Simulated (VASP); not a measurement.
Given:

```
CELL_PARAMETERS angstrom
      0.00000     3.26126     3.26126
      3.26126     0.00000     3.26126
      3.26126     3.26126     0.00000
ATOMIC_POSITIONS crystal
  Mg 0.25000 0.25000 0.25000
  Mg 0.75000 0.75000 0.75000
  Ge 0.00000 0.00000 0.00000
```

Method: revPBE GGA, VASP's PBE PAW potentials (set 64) (plane waves; VASP). Numerical set-up: 520 eV cut-off, 6×6×6 Γ-centred mesh, Gaussian smearing of 0.050 eV, potentials Mg Ge_d.

Q: Give the stress tensor in GPa (positive for a compressed cell).

A: 
```
-1.32   0.00   0.00
 0.00  -1.32   0.00
 0.00   0.00  -1.32
```
The pressure is its mean diagonal, -1.32 GPa.

The compound is Mg2Ge in the antifluorite structure. This cell is one point of a volume scan, at 1.03 of the reference volume.
